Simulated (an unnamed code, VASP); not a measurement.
# CoTe2: VASP beside the unnamed code, part 2 of 2

Wanted: the spread between two codes on one cell, functional and k mesh. Of the first pair: The structure shown is the start of the unnamed-code relaxation below; VASP solves that cell, so the two are compared at the walk's first step.

VASP 6.6.1 and the unnamed code.

So far: The starting structure; the unnamed code: relaxation, PBEsol; VASP: single point, PBEsol, start cell, pair 1.

## (3) VASP: single point, PBEsol, start cell, pair 1 (continued)

Level of this step: PBEsol, no spin polarisation; plane waves and PAW (Co, Te) (VASP).

Numbers of over 12 decimals in the logs are rounded to 6 here.

Parts of OUTCAR (step 3):

```text
ion  position               nearest neighbor table
   1  0.000  0.000  0.318-   3 2.74   3 2.74   3 2.74   2 2.74   2 2.74   2 2.74
   2  0.333  0.667  0.371-   1 2.74   1 2.74   1 2.74
   3  0.667  0.333  0.264-   1 2.74   1 2.74   1 2.74

  LATTYP: Found a hexagonal cell.
 ALAT       =     3.8360000000
 C/A-ratio  =     7.8866196559

 Subroutine GETGRP returns: Found 12 space group operations
 (whereof  6 operations were pure point group operations)

The static configuration has the point symmetry C_3v.
 The point group associated with its full space group is D_3d.

 Found      7 irreducible k-points:

   k-points           NKPTS =      7   k-points in BZ     NKDIM =      7   number of bands    NBANDS=     16

   dimension x,y,z NGX =    30 NGY =   30 NGZ =  240
   dimension x,y,z NGXF=    60 NGYF=   60 NGZF=  480

   ENCUT  =  520.0 eV  38.22 Ry    6.18 a.u.   7.13  7.13 56.25*2*pi/ulx,y,z

   NELECT =      21.0000    total number of electrons

 k-points in reciprocal lattice and weights: Automatic mesh
   0.00000000  0.00000000  0.00000000       0.028
   0.16666667  0.00000000  0.00000000       0.167
   0.33333333  0.00000000  0.00000000       0.167
   0.50000000  0.00000000  0.00000000       0.083
   0.16666667  0.16666667  0.00000000       0.167
   0.33333333  0.16666667  0.00000000       0.333
   0.33333333  0.33333333  0.00000000       0.056

 dipolmoment           0.000000      0.000000     -0.000004 electrons x Angstroem

 average (electrostatic) potential at core
       1 -90.4363       2 -96.8663       3 -96.8663

 E-fermi :  -2.7469

 k-point     1 :       0.0000    0.0000    0.0000
  band No.  band energies     occupation
    ...
      5      -4.6469      2.00000
      6      -3.6543      2.00000
      7      -3.5862      2.00000
      8      -3.5862      2.00000
      9      -3.3837      2.00000
     10      -1.7717      0.00000
     11      -1.7717      0.00000
     12      -0.6803      0.00000
     13      -0.6803      0.00000
     14       1.4157      0.00000
    ...

 k-point     2 :       0.1667    0.0000    0.0000
  band No.  band energies     occupation
    ...
      5      -4.6309      2.00000
      6      -4.1883      2.00000
      7      -3.7038      2.00000
      8      -3.5196      2.00000
      9      -3.2980      2.00000
     10      -2.6964      0.14845
     11      -2.1206      0.00000
     12      -1.8375      0.00000
     13      -0.9081      0.00000
     14       1.9206      0.00000
    ...

 k-point     3 :       0.3333    0.0000    0.0000
  band No.  band energies     occupation
    ...
      7      -3.9432      2.00000
      8      -3.7845      2.00000
      9      -3.6206      2.00000
     10      -3.0099      2.00000
     11      -2.8385      1.97971
     12      -1.8052      0.00000
     13      -1.1295      0.00000
     14       1.3132      0.00000
     15       2.6336      0.00000
     16       2.9609      0.00000

  Total       -6.5631780     -6.5631762     -6.5812626     -0.0000000      0.0000000     -0.0000000
  in kB      -27.2751720    -27.2751646    -27.3503280     -0.0000000      0.0000000     -0.0000000
  external PRESSURE =     -27.3002215 kB  Pullay stress =       0.0000000 kB

  energy-cutoff  :      520.00
  volume of cell :      385.53
      direct lattice vectors                 reciprocal lattice vectors
     3.836000000  0.000000000  0.000000000     0.260688217  0.150508433  0.000000000
    -1.918000000  3.322073000  0.000000000     0.000000000  0.301016865  0.000000000
     0.000000000  0.000000000 30.253073000     0.000000000  0.000000000  0.033054493

 POSITION                                       TOTAL-FORCE (eV/Angst)
 -----------------------------------------------------------------------------------
      0.00000      0.00000      9.61327        -0.000000      0.000000      0.000000
      0.00000      2.21472     11.22654         0.000000      0.000000     -2.037694
      1.91800      1.10736      8.00000        -0.000000     -0.000000      2.037694
 -----------------------------------------------------------------------------------
    total drift:                                0.000000     -0.000282     -0.000556

  FREE ENERGIE OF THE ION-ELECTRON SYSTEM (eV)
  ---------------------------------------------------
  free  energy   TOTEN  =       -14.2049095657 eV

  energy  without entropy=      -14.1988821730  energy(sigma->0) =      -14.20189587

 vacuum level on the upper side and lower side of the slab         2.225         2.225

 total charge
# of ion       s       p       d       tot
------------------------------------------
    1        0.342   0.326   7.295   7.962
    2        1.393   1.836   0.030   3.259
    3        1.393   1.836   0.030   3.259
--------------------------------------------------
tot          3.129   3.997   7.355  14.481

[... 3 further parts left out ...]
```

This run has no spin polarisation, so a moment on Co, if there is one, isn't seen. Its electron count is odd, so without a moment it is a metal by construction.

## (4) Differences

Known differences besides the potentials themselves: the unnamed code cuts the interaction across the vacuum, VASP repeats the sheet with a dipole correction (LDIPOL); the data sets hold 49 valence electrons in the unnamed code (on its default PAW (the set named soft_2) files) and 21 in VASP; the cutoff is 420 eV in the unnamed code and 520 eV in VASP; the unnamed code makes its cores anew for this functional, VASP keeps those of its PBE data sets. Total energies have different zeros and are not compared.

Forces (eV/Å; atoms numbered as in POSCAR):

```csv
atom,"unnamed code x, y, z","VASP x, y, z"
Co1,"0.000, 0.000, 0.000","0.000, 0.000, 0.000"
Te2,"0.000, 0.000, -2.048","0.000, 0.000, -2.038"
Te3,"0.000, 0.000, 2.048","0.000, 0.000, 2.038"
```

The forces differ by 4.9 meV/Å r.m.s., which is 0.5 % of the r.m.s. force of 0.961 eV/Å (both taken over all components). Where the cell holds vacuum, a pressure given here is an average over it and none of the material.

## (5) the unnamed code: relaxation, PBEsol

This run makes the geometry at which the two programs are then compared.

The structure compared here is the end of the unnamed-code relaxation.

This is the run of step 2 again, met here at its other cell.

## (6) VASP: single point, PBEsol, relaxed cell, pair 2

The same cell, functional, mesh and smearing now go to VASP, with its own data sets.

INCAR reads:

```
SYSTEM = CoTe2
PREC = Accurate
ENCUT = 520
EDIFF = 1E-06
NELM = 120
ISMEAR = -1
SIGMA = 0.02
LREAL = .FALSE.
ALGO = Normal
GGA = PS
NBANDS = 16
LASPH = .TRUE.
LORBIT = 11
LWAVE = .FALSE.
LCHARG = .FALSE.
ISIF = 2
LDIPOL = .TRUE.
IDIPOL = 3
DIPOL = 0.5 0.5 0.318
LVHAR = .TRUE.
GGA_COMPAT = .FALSE.
NELMDL = -8
```

POSCAR reads:

```
CoTe2
1.0
    3.5973064457      0.0000000000      0.0000000000
   -1.7986532229      3.1153587672      0.0000000000
    0.0000000000      0.0000000000     30.2530732757
Co Te
1 2
Direct
    0.0000000000      0.0000000000      0.3177617107
    0.3333333333      0.6666666667      0.3645594067
    0.6666666667      0.3333333333      0.2709640147
```

KPOINTS reads:

```
Automatic mesh
0
Gamma
6 6 1
0 0 0
```

PAW data sets: Co and Te (PBE family, release 64).

Command:

```
> mpirun -np 1 vasp_std
```

Output:

```text
[banner, memory and clock lines left out]
running    1 mpi-ranks, on    1 nodes
[...]
[... a notice as in an earlier step ...]

 LDA part: xc-table for (Slater+PW92), standard interpolation
 POSCAR, INCAR and KPOINTS ok, starting setup
[...]
entering main loop
       N       E                     dE             d eps       ncg     rms          rms(c)
DAV:   1     0.136282454784E+03    0.13628E+03   -0.64271E+03   224   0.903E+02
DAV:   2    -0.310327706730E+01   -0.13939E+03   -0.13165E+03   264   0.214E+02
DAV:   3    -0.157480261710E+02   -0.12645E+02   -0.12477E+02   312   0.690E+01
DAV:   4    -0.161992814951E+02   -0.45126E+00   -0.44962E+00   352   0.135E+01
[...]
DAV:  28    -0.151581160841E+02   -0.22261E-05   -0.49116E-08   240   0.271E-03    0.138E-03
DAV:  29    -0.151581180212E+02   -0.19370E-05   -0.36614E-08   216   0.870E-04    0.893E-04
DAV:  30    -0.151581182981E+02   -0.27690E-06   -0.30692E-09   208   0.475E-04
   1 F= -.15158118E+02 E0= -.15155380E+02  d E =-.547698E-02
```

OUTCAR, selected parts (step 6):

```text
  Total       -0.0316929     -0.0316929     -0.0033021      0.0000000      0.0000000      0.0000000
  in kB       -0.1497673     -0.1497673     -0.0156045      0.0000000      0.0000000      0.0000000
  external PRESSURE =      -0.1050464 kB  Pullay stress =       0.0000000 kB

 POSITION                                       TOTAL-FORCE (eV/Angst)
 -----------------------------------------------------------------------------------
      0.00000      0.00000      9.61327        -0.000000      0.000000     -0.000000
     -0.00000      2.07691     11.02904         0.000000      0.000000      0.000822
      1.79865      1.03845      8.19749         0.000000     -0.000000     -0.000822
 -----------------------------------------------------------------------------------
    total drift:                               -0.000000      0.000000      0.000059

  FREE ENERGIE OF THE ION-ELECTRON SYSTEM (eV)
  ---------------------------------------------------
  free  energy   TOTEN  =       -15.1581182981 eV

  energy  without entropy=      -15.1526413197  energy(sigma->0) =      -15.15537981

[... 1 part as in an earlier step ...]

[... 2 further parts left out ...]
[key lines of the parts left out:]
E-fermi :  -2.2893
```

## (7) Comparison

What differs besides the data sets and the points named for the pairs above, as far as they apply: the data sets hold 49 valence electrons in the unnamed code (on its default PAW (the set named soft_2) files) and 21 in VASP. Total energies have different zeros and are not compared.

Where the cell holds vacuum, a pressure given here is an average over it and none of the material.

## (8) Results

```yaml
r_m_s_force_difference_single_point_pbesol_start_cell_pair_1: 0.50 % of the r.m.s. force
r_m_s_force_difference_single_point_pbesol_relaxed_cell_pair_2: 0.73 meV/Å
```

What this shows: The r.m.s. force difference is 0.50 % of the r.m.s. force (single point, PBEsol, start cell, pair 1), within the 3 % picked in this series as the mark of a large difference. The data sets hold unlike numbers of valence electrons (49 in the unnamed code and 21 in VASP), so part of the differences may come from the potentials. Such differences can come from data sets, numerical settings and the points named under the comparisons, not from the functional's error against experiment.

[Lines on the potential files, build, host, timing and source positions are cut from VASP's logs without a mark.]

[Logs are printed without paths, hosts, clocks, repeated set-up lines and the standing remarks that a program may print on its own settings, such as how far it seeks lower states.]

[Hosts, paths, dates, database ids (printed as entryN), source tags and the programs' standing remarks are cut or masked in the printed files.]

[VASP runs that did not converge can be left out without a line of their own.]
